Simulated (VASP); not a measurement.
These are PBE GGA, VASP's PBE PAW potentials (set 64) (plane waves; VASP) values and carry that method's errors.

A VASP calculation is set up with these files.

POSCAR:
```
VN
2.0599870
  0.0000000000   1.0000001050   1.0000001050
  1.0000001050   0.0000000000   1.0000001050
  1.0000001050   1.0000001050   0.0000000000
V N
1 1
Direct
  0.0000000000   0.0000000000   0.0000000000
  0.5000000000   0.5000000000   0.5000000000
```

KPOINTS:
```
k-points along high-symmetry lines
15
Line-mode
Reciprocal
  0.000000   0.000000   0.000000 ! GAMMA
  0.500000   0.000000   0.500000 ! X

  0.500000   0.000000   0.500000 ! X
  0.625000   0.250000   0.625000 ! U

  0.375000   0.375000   0.750000 ! K
  0.000000   0.000000   0.000000 ! GAMMA

  0.000000   0.000000   0.000000 ! GAMMA
  0.500000   0.500000   0.500000 ! L

  0.500000   0.500000   0.500000 ! L
  0.500000   0.250000   0.750000 ! W

  0.500000   0.250000   0.750000 ! W
  0.500000   0.000000   0.500000 ! X
```

**INCAR**
```
ALGO = Normal
EDIFF = 1E-7
ENCUT = 520
GGA = PE
ICHARG = 11
ISMEAR = 0
LASPH = .True.
LCHARG = .False.
LMAXMIX = 4
LORBIT = 11
LREAL = .False.
LWAVE = .False.
NELM = 100
PREC = Accurate
SIGMA = 0.05
SYSTEM = VN
```

POTCAR, in this order: V_sv N (PBE.64 set). Program: vasp_std. Read from the step before: CHGCAR.

The run wrote:

File OUTCAR:
```
 ion  position               nearest neighbor table
   1  0.000  0.000  0.000-   2 2.06   2 2.06   2 2.06   2 2.06   2 2.06   2 2.06
   2  0.500  0.500  0.500-   1 2.06   1 2.06   1 2.06   1 2.06   1 2.06   1 2.06
  LATTYP: Found a face centered cubic cell.
 ALAT       =     4.1199744328
 Subroutine PRICEL returns:
 Original cell was already a primitive cell.
 Subroutine GETGRP returns: Found 48 space group operations
The static configuration has the point symmetry O_h .
The dynamic configuration has the point symmetry O_h .
 Subroutine INISYM returns: Found 48 space group operations
   k-points           NKPTS =     90   k-points in BZ     NKDIM =     90   number of bands    NBANDS=     13
   number of dos      NEDOS =    301   number of ions     NIONS =      2
   total plane-waves  NPLWV =  13824
   dimension x,y,z NGX =    24 NGY =   24 NGZ =   24
   dimension x,y,z NGXF=    48 NGYF=   48 NGZF=   48
   ions per type =               1   1
   PREC   = accura    normal or accurate (medium, high low for compatibility)
   ISTART =      0    job   : 0-new  1-cont  2-samecut
   ICHARG =     11    charge: 1-file 2-atom 10-const
   ISPIN  =      1    spin polarized calculation?
   LNONCOLLINEAR =      F non collinear calculations
   LSORBIT =      F    spin-orbit coupling
   INIWAV =      1    electr: 0-lowe 1-rand  2-diag
   ENCUT  =  520.0 eV  38.22 Ry    6.18 a.u.   5.42  5.42  5.42*2*pi/ulx,y,z
   NELM   =    100;   NELMIN=  2; NELMDL= -5     # of ELM steps
   EDIFF  = 0.1E-06   stopping-criterion for ELM
   LREAL  =      F    real-space projection
   NLSPLINE    = F    spline interpolate recip. space projectors
   LMAXMIX     =    4 max onsite mixed and CHGCAR
   VOSKOWN=      0    Vosko Wilk Nusair interpolation
   EDIFFG = 0.1E-05   stopping-criterion for IOM
   NSW    =      0    number of steps for IOM
   NBLOCK =      1;   KBLOCK =      1    inner block; outer block
   IBRION =     -1    ionic relax: 0-MD 1-quasi-New 2-CG
   NFREE  =      0    steps in history (QN), initial steepest desc. (CG)
   ISIF   =      2    stress and relaxation
   ISYM   =      2    0-nonsym 1-usesym 2-fastsym
   TEIN   =    0.0    initial temperature
   TEBEG  =    0.0;   TEEND  =   0.0 temperature during run
...
```

File OSZICAR:
```
       N       E                     dE             d eps       ncg     rms          rms(c)
DAV:   1     0.139038362715E+03    0.13904E+03   -0.10395E+04  2340   0.160E+03
DAV:   2    -0.121784830694E+02   -0.15122E+03   -0.14577E+03  2575   0.413E+02
DAV:   3    -0.173558449620E+02   -0.51774E+01   -0.50772E+01  2456   0.786E+01
DAV:   4    -0.174149550073E+02   -0.59110E-01   -0.58943E-01  2450   0.845E+00
DAV:   5    -0.174157125912E+02   -0.75758E-03   -0.75755E-03  2579   0.846E-01
DAV:   6    -0.174157202177E+02   -0.76265E-05   -0.76278E-05  2510   0.915E-02
DAV:   7    -0.174157203946E+02   -0.17692E-06   -0.17664E-06  2409   0.122E-02
DAV:   8    -0.174157204005E+02   -0.58785E-08   -0.41326E-08  1512   0.188E-03
   1 F= -.17415720E+02 E0= -.17414013E+02  d E =-.341522E-02
```

### OUTCAR
```
 val. band max:       11.4707264120   @ k =   0.2500   0.2500   0.2500

 cond. band min:      11.4982314301   @ k =   0.1071   0.0000   0.1071



 k-point     1 :       0.0000    0.0000    0.0000
  band No.  band energies     occupation
      1     -53.4587      2.00000
      2     -27.0915      2.00000
      3     -27.0915      2.00000
      4     -27.0915      2.00000
      5      -5.9959      2.00000
      6       9.7498      2.00000
      7       9.7498      2.00000
      8       9.7498      2.00000
      9      10.4414      2.00000
     10      10.4414      2.00000
     11      10.4414      2.00000
     12      11.5069      0.59668
     13      11.5069      0.59668

 k-point     2 :       0.0357    0.0000    0.0357
  band No.  band energies     occupation
      1     -53.4575      2.00000
      2     -27.0977      2.00000
      3     -27.0936      2.00000
      4     -27.0936      2.00000
      5      -5.9612      2.00000
      6       9.3387      2.00000
      7       9.5658      2.00000
      8       9.5658      2.00000
      9      10.4060      2.00000
     10      10.6572      2.00000
     11      10.6572      2.00000
     12      11.5183      0.39443
     13      11.8825      0.00000

 k-point     3 :       0.0714    0.0000    0.0714
  band No.  band energies     occupation
      1     -53.4539      2.00000
      2     -27.1154      2.00000
      3     -27.0997      2.00000
      4     -27.0997      2.00000
      5      -5.8589      2.00000
      6       8.5564      2.00000
      7       9.2561      2.00000
      8       9.2561      2.00000
      9      10.3030      2.00000
     10      11.0595      2.00000
     11      11.0595      2.00000
     12      11.5521      0.07078
     13      12.5571      0.00000

 k-point     4 :       0.1071    0.0000    0.1071
  band No.  band energies     occupation
      1     -53.4481      2.00000
      2     -27.1435      2.00000
      3     -27.1095      2.00000
      4     -27.1095      2.00000
...
```

The density is held fixed in this step, so its total energy and stress have no physical meaning.

The structure was generated: VN was put into the rock salt type (Fm-3m), which need not be its known phase. It was relaxed first, which changed the volume by -38 %. The run is not spin-polarised, so no magnetic state was tried. VASP warned that the highest band is occupied, so more bands are needed.
